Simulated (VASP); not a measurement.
The cell holds one CdF$_{2}$ (fluorite) (110) slab, with vacuum along c, ions free to move until forces fall under 0.03 eV/Å, no reconstruction beyond this cell, dipole correction on. Ionisation potential and electron affinity count from the cell's own band edges, surface states included.

Data:

```
CdF2
1.0
    3.88115     0.00000     0.00000
    0.00000     5.48878     0.00000
    0.00000     0.00000    26.91834
F Cd
12 6
Cartesian
  0.00000   1.44880   8.56271
  0.00000   4.03997   8.56271
  1.94058   1.35037  10.57465
  3.88115   1.37216  12.47034
  3.88115   4.11661  12.47034
  1.94058   4.13841  10.57465
  1.94058   1.37223  14.44800
  0.00000   1.39402  16.34369
  3.88115   4.09475  16.34369
  1.94058   4.11655  14.44800
  1.94058   1.29559  18.35563
  1.94058   4.19319  18.35563
  1.94058   2.74439   8.75895
  3.88115   5.48878  10.44366
  1.94058   2.74439  12.53655
  3.88115   5.48878  14.38179
  1.94058   2.74439  16.47468
  3.88115   5.48878  18.15939
```

All values below come from PBE GGA, VASP's PBE PAW potentials (set 64) (plane waves; VASP). Numerical set-up: 450 eV cut-off, 5×4×1 Γ-centred mesh, Gaussian smearing of 0.050 eV, potentials F Cd.

Slab and bulk use different k-meshes, so the surface energy is good to a few per cent at best.

Problem. Predict its surface energy, ionisation potential, electron affinity.

Solution. 
- surface energy: 0.50 J/m²
- ionisation potential: 7.37 eV
- electron affinity: 4.66 eV

The cell is a thin slab with vacuum, built from CdF2 (fluorite): (110) face.
